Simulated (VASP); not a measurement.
**Driving VASP from ASE on InF3**

Do ASE scripts that read InF3 from different structure formats give one answer, and do several routes find one equilibrium volume? All runs use LDA. Left out of this account: 1 further run (fields: a reference on another mesh). The start is a cell from a database of measured crystal structures.

Main program and level: VASP 6.6.1; LDA; plane waves and PAW (In_d, F).

### 1. The starting structure

Symmetry: R-3c, No. 167, trigonal system. Conventional cell: a = 5.410 Å, b = 5.410 Å, c = 14.378 Å, α = 90.00°, β = 90.00°, γ = 120.00°. Nearest to In lie 6 F at 2.05 Å. Nearest to F lie 2 In at 2.05 Å. Farther neighbours and most contacts between anions are not listed.

As a file:

```xyz
8
Lattice="2.7052 1.5618 4.7925 -2.7052 1.5618 4.7925 0.0000 -3.1236 4.7925" Properties=species:S:1:pos:R:3 pbc="T T T"
In    0.0000    0.0000    0.0000
In    0.0000    0.0000    7.1888
F     0.5865    1.5618    8.3869
F    -1.6458   -0.2730    8.3869
F     1.0593   -1.2888    8.3869
F    -0.5865   -1.5618    5.9906
F     1.6458    0.2730    5.9906
F    -1.0593    1.2888    5.9906
```

### 2. Self-consistent run (LDA, through ASE)

A single point through ASE, with the structure read from a POSCAR.

run.py

```python
import numpy as np
from ase.calculators.vasp import Vasp
from ase.io import read
from ase.dft.bandgap import bandgap

atoms = read('structure.vasp')

calc = Vasp(
    xc='lda',
    pp='LDA',
    prec='Accurate',
    encut=520,
    ediff=1e-06,
    nelm=100,
    ismear=-1,
    sigma=0.05,
    lreal=False,
    algo='Normal',
    nbands=42,
    lorbit=11,
    lwave=False,
    lcharg=False,
    kpar=8,
    isif=2,
    pp_version='64',
    setups={'In': '_d', 'F': ''},
    kpts=(6, 6, 6),
    gamma=True,
    txt='vasp.out',
)
atoms.calc = calc

print("energy (eV):", round(atoms.get_potential_energy(), 6))
print("Fermi level (eV):", round(calc.get_fermi_level(), 4))
print("forces (eV/A):")
print(np.round(atoms.get_forces(), 4))
print("stress (GPa, Voigt, tension positive):", np.round(atoms.get_stress() * 160.21766, 3))
gap, p1, p2 = bandgap(calc, direct=False)
print("gap on the mesh (eV):", round(gap, 4))
```

structure.vasp

```
InF3
1.0
    2.7051500000      1.5618190807      4.7925000000
   -2.7051500000      1.5618190807      4.7925000000
    0.0000000000     -3.1236381614      4.7925000000
In F
2 6
Direct
    0.0000000000      0.0000000000      0.0000000000
    0.5000000000      0.5000000000      0.5000000000
    0.8584000000      0.6416000000      0.2500000000
    0.2500000000      0.8584000000      0.6416000000
    0.6416000000      0.2500000000      0.8584000000
    0.1416000000      0.3584000000      0.7500000000
    0.7500000000      0.1416000000      0.3584000000
    0.3584000000      0.7500000000      0.1416000000
```

Potentials, in the order of the species: In_d and F (LDA family, release 64).

On the command line:

```sh
$ export ASE_VASP_COMMAND="mpirun -np 8 vasp_std"
$ python run.py
```

Log:

```text
energy (eV): -40.275845
Fermi level (eV): -0.5862
forces (eV/A):
[[ 0.      0.      0.    ]
 [ 0.      0.      0.    ]
 [ 0.0961  0.     -0.    ]
 [-0.048   0.0832  0.    ]
 [-0.048  -0.0832  0.    ]
 [-0.0961  0.     -0.    ]
 [ 0.048  -0.0832  0.    ]
 [ 0.048   0.0832  0.    ]]
stress (GPa, Voigt, tension positive): [-0.269 -0.269  0.068 -0.    -0.    -0.   ]
gap on the mesh (eV): 4.2424
```

Elapsed: 18 s, on 8 MPI ranks of Intel Xeon 6975P-C (Granite Rapids), shared host; peak memory 2.6 GiB.

The logs omit lines about the potential files and the build; timing stands in the text.

The INCAR that ASE wrote:

```
ENCUT = 520.000000
SIGMA = 0.050000
EDIFF = 1.00e-06
ALGO = Normal
PREC = Accurate
ISIF = 2
ISMEAR = -1
KPAR = 8
LORBIT = 11
NBANDS = 42
NELM = 100
LCHARG = .FALSE.
LWAVE = .FALSE.
LREAL = .FALSE.
```

ASE turned this into the KPOINTS:

```
KPOINTS created by Atomic Simulation Environment
0
Gamma
6 6 6
0 0 0
```

VASP's own log, vasp.out:

```text
[banner, memory and clock lines left out]
running    8 mpi-ranks, on    1 nodes
 distrk:  each k-point on    1 cores,    8 groups
 distr:  one band on    1 cores,    1 groups

 POSCAR found type information on POSCAR InF
 POSCAR found :  2 types and       8 ions
|                                                                             |
|           W    W    AA    RRRRR   N    N  II  N    N   GGGG   !!!           |
|           W    W   A  A   R    R  NN   N  II  NN   N  G    G  !!!           |
|           W    W  A    A  R    R  N N  N  II  N N  N  G       !!!           |
|           W WW W  AAAAAA  RRRRR   N  N N  II  N  N N  G  GGG   !            |
|           WW  WW  A    A  R   R   N   NN  II  N   NN  G    G                |
|           W    W  A    A  R    R  N    N  II  N    N   GGGG   !!!           |
|                                                                             |
|     For optimal performance we recommend to set                             |
|       NCORE = 2 up to number-of-cores-per-socket                            |
|     NCORE specifies how many cores store one orbital (NPAR=cpu/NCORE).      |
|     This setting can greatly improve the performance of VASP for DFT.       |
|     The default, NCORE=1 might be grossly inefficient on modern             |
|     multi-core architectures or massively parallel machines. Do your        |
|     Unfortunately you need to use the default for GW and RPA                |
|     calculations (for HF NCORE is supported but not extensively tested      |
|     yet).                                                                   |
|                                                                             |

 LDA part: xc-table for (Slater(with rela. corr.)+CA(PZ))
 , standard interpolation
 POSCAR, INCAR and KPOINTS ok, starting setup
 FFT: planning ... GRIDC
 FFT: planning ... GRID_SOFT
 FFT: planning ... GRID
 WAVECAR not read
 entering main loop
       N       E                     dE             d eps       ncg     rms          rms(c)
DAV:   1     0.959353404060E+03    0.95935E+03   -0.33898E+04  2752   0.200E+03
DAV:   2     0.971071445696E+02   -0.86225E+03   -0.81918E+03  3146   0.563E+02
DAV:   3    -0.369579858329E+02   -0.13407E+03   -0.13249E+03  2810   0.232E+02
DAV:   4    -0.443482246796E+02   -0.73902E+01   -0.73199E+01  3438   0.601E+01
DAV:   5    -0.446363479535E+02   -0.28812E+00   -0.28778E+00  3496   0.116E+01    0.169E+01
DAV:   6    -0.404531038986E+02    0.41832E+01   -0.14805E+01  4236   0.476E+01    0.119E+01
DAV:   7    -0.403635673178E+02    0.89537E-01   -0.97909E-01  2972   0.617E+00    0.357E+00
DAV:   8    -0.402934359440E+02    0.70131E-01   -0.76846E-02  3922   0.242E+00    0.129E+00
DAV:   9    -0.402753612866E+02    0.18075E-01   -0.20455E-02  4134   0.213E+00    0.116E-01
DAV:  10    -0.402758393505E+02   -0.47806E-03   -0.51318E-03  3312   0.509E-01    0.190E-01
DAV:  11    -0.402758437941E+02   -0.44436E-05   -0.14189E-04  4354   0.108E-01    0.971E-02
DAV:  12    -0.402758456268E+02   -0.18327E-05   -0.10183E-05  4190   0.253E-02    0.465E-02
DAV:  13    -0.402758450632E+02    0.56364E-06   -0.18316E-06  2172   0.149E-02
   1 F= -.40275845E+02 E0= -.40275845E+02  d E =-.387977E-10
```

Parts of OUTCAR (step 2):

```text
ion  position               nearest neighbor table
   1  0.000  0.000  0.000-   5 2.05   8 2.05   7 2.05   4 2.05   3 2.05   6 2.05   2 3.94   2 3.94
                             2 3.94   2 3.94   2 3.94   2 3.94
   2  0.500  0.500  0.500-   4 2.05   7 2.05   5 2.05   8 2.05   3 2.05   6 2.05   1 3.94   1 3.94
                             1 3.94   1 3.94   1 3.94   1 3.94
   3  0.858  0.642  0.250-   1 2.05   2 2.05
   4  0.250  0.858  0.642-   2 2.05   1 2.05
   5  0.642  0.250  0.858-   1 2.05   2 2.05
   6  0.142  0.358  0.750-   1 2.05   2 2.05
   7  0.750  0.142  0.358-   2 2.05   1 2.05
   8  0.358  0.750  0.142-   1 2.05   2 2.05

  LATTYP: Found a trigonal (rhomboedric) cell.
 ALAT       =     5.7205918936
 COS(alpha) =     0.5527701667

 Subroutine GETGRP returns: Found 12 space group operations
 (whereof  6 operations were pure point group operations)

The static configuration has the point symmetry S_6 .
 The point group associated with its full space group is D_3d.

 Found     32 irreducible k-points:

   k-points           NKPTS =     32   k-points in BZ     NKDIM =     32   number of bands    NBANDS=     42

   dimension x,y,z NGX =    48 NGY =   48 NGZ =   48
   dimension x,y,z NGXF=    96 NGYF=   96 NGZF=   96

   ENCUT  =  520.0 eV  38.22 Ry    6.18 a.u.  10.64 10.64 10.64*2*pi/ulx,y,z

   NELECT =      68.0000    total number of electrons

 k-points in reciprocal lattice and weights: KPOINTS created by Atomic Simulation Env
   0.00000000  0.00000000  0.00000000       0.005
   0.16666667 -0.00000000  0.00000000       0.028
   0.33333333 -0.00000000  0.00000000       0.028
   0.50000000  0.00000000  0.00000000       0.014
   0.16666667  0.16666667  0.00000000       0.028
   0.33333333  0.16666667  0.00000000       0.056
   0.50000000  0.16666667  0.00000000       0.056
  -0.33333333  0.16666667 -0.00000000       0.056
  -0.16666667  0.16666667  0.00000000       0.028
[...]
-0.33333333  0.50000000  0.33333333       0.028
   0.50000000  0.50000000  0.50000000       0.005

 average (electrostatic) potential at core
       1 -98.0465       2 -98.0465       3 -77.4534       4 -77.4534       5 -77.4534
       6 -77.4534       7 -77.4534       8 -77.4534

 E-fermi :  -0.5862

 k-point     1 :       0.0000    0.0000    0.0000
  band No.  band energies     occupation
    ...
     30      -2.1402      2.00000
     31      -1.8321      2.00000
     32      -1.8321      2.00000
     33      -1.7919      2.00000
     34      -1.7919      2.00000
     35       2.4903      0.00000
     36       8.4601      0.00000
     37       9.0000      0.00000
     38       9.6743      0.00000
     39       9.6743      0.00000
    ...

 k-point     2 :       0.1667   -0.0000    0.0000
  band No.  band energies     occupation
    ...
     30      -2.1469      2.00000
     31      -1.9170      2.00000
     32      -1.9021      2.00000
     33      -1.8606      2.00000
     34      -1.8378      2.00000
     35       2.8919      0.00000
     36       7.7306      0.00000
     37       9.1959      0.00000
     38       9.2871      0.00000
     39       9.9635      0.00000
    ...

 k-point     3 :       0.3333   -0.0000    0.0000
  band No.  band energies     occupation
    ...
     30      -2.1713      2.00000
     31      -2.1014      2.00000
     32      -2.0560      2.00000
     33      -1.9288      2.00000
     34      -1.8851      2.00000
     35       3.8845      0.00000
     36       6.4858      0.00000
     37       9.0547      0.00000
     38       9.7187      0.00000
     39       9.9137      0.00000
    ...

  Total        0.2038931      0.2038931     -0.0515280     -0.0000000     -0.0000000      0.0000000
  in kB        2.6889185      2.6889185     -0.6795449     -0.0000000     -0.0000000      0.0000000
  external PRESSURE =       1.5660974 kB  Pullay stress =       0.0000000 kB

  energy-cutoff  :      520.00
  volume of cell :      121.49
      direct lattice vectors                 reciprocal lattice vectors
     2.705150000  1.561819081  4.792500000     0.184832634  0.106713171  0.069553121
    -2.705150000  1.561819081  4.792500000    -0.184832634  0.106713171  0.069553121
     0.000000000 -3.123638161  4.792500000     0.000000000 -0.213426342  0.069553121

 POSITION                                       TOTAL-FORCE (eV/Angst)
 -----------------------------------------------------------------------------------
      0.00000      0.00000      0.00000         0.000000      0.000000      0.000000
      0.00000      0.00000      7.18875         0.000000      0.000000      0.000000
      0.58648      1.56182      8.38687         0.096054      0.000000     -0.000000
     -1.64581     -0.27301      8.38687        -0.048027      0.083185      0.000000
      1.05934     -1.28881      8.38687        -0.048027     -0.083185      0.000000
     -0.58648     -1.56182      5.99063        -0.096054      0.000000     -0.000000
      1.64581      0.27301      5.99063         0.048027     -0.083185      0.000000
     -1.05934      1.28881      5.99063         0.048027      0.083185      0.000000
 -----------------------------------------------------------------------------------
    total drift:                               -0.000000     -0.000000     -0.000000

  FREE ENERGIE OF THE ION-ELECTRON SYSTEM (eV)
  ---------------------------------------------------
  free  energy   TOTEN  =       -40.2758450632 eV

  energy  without entropy=      -40.2758450632  energy(sigma->0) =      -40.27584506

 total charge
# of ion       s       p       d       tot
------------------------------------------
    1        0.563   0.637  10.132  11.332
    2        0.563   0.637  10.132  11.332
    3        1.727   4.350   0.000   6.077
    4        1.727   4.350   0.000   6.077
    5        1.727   4.350   0.000   6.077
    6        1.727   4.350   0.000   6.077
    7        1.727   4.350   0.000   6.077
    8        1.727   4.350   0.000   6.077
--------------------------------------------------
tot         11.489  27.374  20.264  59.127

[... 3 further parts left out ...]
```

The gap is read on the k-mesh alone, so it is an upper bound where the band edges lie off the mesh.

Numbers from this step:

* SCF cycles: 13
* electrons: 68
* bands: 42
* irreducible k-points: 32
* symmetry operations: 12
* free energy (TOTEN): -40.28 eV
* Fermi energy: -0.5862 eV
* pressure: 0.1566 GPa
* metallic: no
* valence top at k: 0.5, 0.5, 0
* conduction bottom at k: 0, 0, 0
* least direct gap at k: 0, 0, 0
* gap on the k-mesh: 4.242 eV
* least direct gap on the k-mesh: 4.282 eV

Force by atom:

```tsv
atom	x (eV/Å)	y (eV/Å)	z (eV/Å)	size
In1	0.0000	0.0000	0.0000	0.0000
In2	0.0000	0.0000	0.0000	0.0000
F3	0.0961	0.0000	0.0000	0.0961
F4	-0.0480	0.0832	0.0000	0.0961
F5	-0.0480	-0.0832	0.0000	0.0961
F6	-0.0961	0.0000	0.0000	0.0961
F7	0.0480	-0.0832	0.0000	0.0961
F8	0.0480	0.0832	0.0000	0.0961
```

The pressure is 0.16 GPa and the largest force 0.096 eV/Å, so the cell is not at a minimum at these settings.

### 3. Total energy, forces and stress (LDA, through ASE)

The single point through ASE, with the structure read from a CIF in P1. The mesh changes to 5×5×5, so this is no clean test of the format.

Changes to run.py since step 2:

```diff
@@ -5,3 +5,3 @@
 
-atoms = read('structure.vasp')
+atoms = read('InF3.cif')
 
@@ -26,3 +26,3 @@
     setups={'In': '_d', 'F': ''},
-    kpts=(6, 6, 6),
+    kpts=(5, 5, 5),
     gamma=True,
```

InF3.cif

```cif
data_InF3
_cell_length_a 5.72059189
_cell_length_b 5.72059189
_cell_length_c 5.72059189
_cell_angle_alpha 56.44273367
_cell_angle_beta 56.44273367
_cell_angle_gamma 56.44273367
_space_group_name_H-M_alt 'P1'
_space_group_name_Hall 'P 1'
_space_group_IT_number 1
loop_
_space_group_symop_operation_xyz
'x,y,z'
loop_
_atom_site_label
_atom_site_type_symbol
_atom_site_symmetry_multiplicity
_atom_site_Wyckoff_symbol
_atom_site_fract_x
_atom_site_fract_y
_atom_site_fract_z
_atom_site_occupancy
In1 In 1 a 0.0000000000 0.0000000000 0.0000000000 1
In2 In 1 a 0.5000000000 0.5000000000 0.5000000000 1
F1 F 1 a 0.8584000000 0.6416000000 0.2500000000 1
F2 F 1 a 0.2500000000 0.8584000000 0.6416000000 1
F3 F 1 a 0.6416000000 0.2500000000 0.8584000000 1
F4 F 1 a 0.1416000000 0.3584000000 0.7500000000 1
F5 F 1 a 0.7500000000 0.1416000000 0.3584000000 1
F6 F 1 a 0.3584000000 0.7500000000 0.1416000000 1
```

Log:

```text
energy (eV): -40.275796
Fermi level (eV): -0.5866
forces (eV/A):
[[ 0.     -0.      0.    ]
 [ 0.     -0.      0.    ]
 [ 0.0453 -0.0845 -0.    ]
 [ 0.      0.0544 -0.079 ]
 [-0.0453  0.0301  0.079 ]
 [-0.0453  0.0845  0.    ]
 [ 0.     -0.0544  0.079 ]
 [ 0.0453 -0.0301 -0.079 ]]
stress (GPa, Voigt, tension positive): [-0.035 -0.203 -0.239  0.047  0.087  0.127]
gap on the mesh (eV): 4.2545
```

Wall time 14 s (8 MPI ranks); peak memory 2.3 GiB.

The INCAR that ASE wrote:

```
ENCUT = 520.000000
SIGMA = 0.050000
EDIFF = 1.00e-06
ALGO = Normal
PREC = Accurate
ISIF = 2
ISMEAR = -1
KPAR = 8
LORBIT = 11
NBANDS = 42
NELM = 100
LCHARG = .FALSE.
LWAVE = .FALSE.
LREAL = .FALSE.
```

The KPOINTS that ASE wrote:

```
KPOINTS created by Atomic Simulation Environment
0
Gamma
5 5 5
0 0 0
```

vasp.out:

```text
[banner, memory and clock lines left out]
running    8 mpi-ranks, on    1 nodes
 distrk:  each k-point on    1 cores,    8 groups
 distr:  one band on    1 cores,    1 groups

 POSCAR found type information on POSCAR InF
 POSCAR found :  2 types and       8 ions
 [... a notice as in an earlier step ...]

 LDA part: xc-table for (Slater(with rela. corr.)+CA(PZ))
 , standard interpolation
 POSCAR, INCAR and KPOINTS ok, starting setup
 FFT: planning ... GRIDC
 FFT: planning ... GRID_SOFT
 FFT: planning ... GRID
 WAVECAR not read
 entering main loop
       N       E                     dE             d eps       ncg     rms          rms(c)
DAV:   1     0.978248036450E+03    0.97825E+03   -0.33748E+04  1604   0.202E+03
DAV:   2     0.976381290935E+02   -0.88061E+03   -0.83989E+03  1876   0.563E+02
DAV:   3    -0.372257463267E+02   -0.13486E+03   -0.13315E+03  1704   0.232E+02
DAV:   4    -0.443513532662E+02   -0.71256E+01   -0.70625E+01  2038   0.594E+01
DAV:   5    -0.446381039619E+02   -0.28675E+00   -0.28641E+00  2120   0.115E+01    0.168E+01
DAV:   6    -0.404577525377E+02    0.41804E+01   -0.14833E+01  2502   0.476E+01    0.119E+01
DAV:   7    -0.403642261005E+02    0.93526E-01   -0.93760E-01  1744   0.613E+00    0.358E+00
DAV:   8    -0.402934186154E+02    0.70807E-01   -0.75529E-02  2370   0.242E+00    0.130E+00
DAV:   9    -0.402753136620E+02    0.18105E-01   -0.20417E-02  2456   0.210E+00    0.113E-01
DAV:  10    -0.402757932400E+02   -0.47958E-03   -0.50983E-03  1950   0.509E-01    0.188E-01
DAV:  11    -0.402757949738E+02   -0.17338E-05   -0.14097E-04  2552   0.108E-01    0.101E-01
DAV:  12    -0.402757968421E+02   -0.18683E-05   -0.10856E-05  2450   0.265E-02    0.483E-02
DAV:  13    -0.402757962763E+02    0.56578E-06   -0.21299E-06  1336   0.152E-02
   1 F= -.40275796E+02 E0= -.40275796E+02  d E =-.405761E-10
```

OUTCAR, selected parts (step 3):

```text
  LATTYP: Found a trigonal (rhomboedric) cell.
 ALAT       =     5.7205918900
 COS(alpha) =     0.5527701667

 Found     19 irreducible k-points:

   k-points           NKPTS =     19   k-points in BZ     NKDIM =     19   number of bands    NBANDS=     42

   NELECT =      68.0000    total number of electrons

 E-fermi :  -0.5866

 k-point     2 :       0.2000   -0.0000    0.0000
  band No.  band energies     occupation
    ...
     30      -2.1477      2.00000
     31      -1.9637      2.00000
     32      -1.9407      2.00000
     33      -1.8726      2.00000
     34      -1.8439      2.00000
     35       3.0547      0.00000
     36       7.4996      0.00000
     37       9.1353      0.00000
     38       9.3853      0.00000
     39       9.9915      0.00000
    ...

 k-point     3 :       0.4000   -0.0000    0.0000
  band No.  band energies     occupation
    ...
     30      -2.1818      2.00000
     31      -2.0822      2.00000
     32      -2.0445      2.00000
     33      -1.9575      2.00000
     34      -1.9152      2.00000
     35       4.3715      0.00000
     36       5.9525      0.00000
     37       9.1099      0.00000
     38       9.5592      0.00000
     39      10.1253      0.00000
    ...

  Total        0.0266301      0.1541095      0.1811869     -0.0960914     -0.0355398     -0.0662220
  in kB        0.3511951      2.0323786      2.3894725     -1.2672419     -0.4686941     -0.8733287
  external PRESSURE =       1.5910154 kB  Pullay stress =       0.0000000 kB

  energy-cutoff  :      520.00
  volume of cell :      121.49
      direct lattice vectors                 reciprocal lattice vectors
     5.720591890  0.000000000  0.000000000     0.174807086 -0.115953712 -0.079910321
     3.162172533  4.767162305  0.000000000     0.000000000  0.209768398 -0.079910321
     3.162172533  1.697060620  4.454864947     0.000000000  0.000000000  0.224473696

 POSITION                                       TOTAL-FORCE (eV/Angst)
 -----------------------------------------------------------------------------------
      0.00000      0.00000      0.00000         0.000000     -0.000000      0.000000
      6.02247      3.23211      2.22743         0.000000     -0.000000      0.000000
      7.72995      3.48288      1.11372         0.045348     -0.084497     -0.000000
      6.17341      5.18097      2.85824         0.000000      0.054417     -0.078962
      7.17528      2.64855      3.82406        -0.045348      0.030080      0.078962
      4.31499      2.98135      3.34115        -0.045348      0.084497      0.000000
      5.87153      1.28326      1.59662         0.000000     -0.054417      0.078962
      4.86965      3.81568      0.63081         0.045348     -0.030080     -0.078962
 -----------------------------------------------------------------------------------
    total drift:                               -0.000000     -0.000000      0.000000

  FREE ENERGIE OF THE ION-ELECTRON SYSTEM (eV)
  ---------------------------------------------------
  free  energy   TOTEN  =       -40.2757962763 eV

  energy  without entropy=      -40.2757962763  energy(sigma->0) =      -40.27579628

[... 7 parts as in an earlier step ...]

[... 5 further parts left out ...]
```

Numbers from this step:

- irreducible k-points: 19
- Fermi energy: -0.5866 eV
- pressure: 0.1591 GPa
- valence top at k: 0.4, 0.4, 0
- gap on the k-mesh: 4.255 eV

Force by atom:

```tsv
atom	x (eV/Å)	y (eV/Å)	z (eV/Å)	size
In1	0.0000	0.0000	0.0000	0.0000
In2	0.0000	0.0000	0.0000	0.0000
F3	0.0453	-0.0845	0.0000	0.0959
F4	0.0000	0.0544	-0.0790	0.0959
F5	-0.0453	0.0301	0.0790	0.0959
F6	-0.0453	0.0845	0.0000	0.0959
F7	0.0000	-0.0544	0.0790	0.0959
F8	0.0453	-0.0301	-0.0790	0.0959
```

The energy lies +0.01 meV an atom from the first script, on another mesh.

[end of part 1 of 3]

[Lines on the potential files, build, host, timing and source positions are cut from VASP's logs without a mark.]

[Logs are printed without paths, hosts, clocks, repeated set-up lines and the standing remarks that a program may print on its own settings, such as how far it seeks lower states.]

[Hosts, paths, dates, database ids (printed as entryN), source tags and the programs' standing remarks are cut or masked in the printed files.]

[A measured line is paired with the nearest computed mode of its activity, which favours agreement.]

[In band tables of VASP the shares of atoms and orbitals are scaled to a sum of 1 inside the atoms' spheres.]
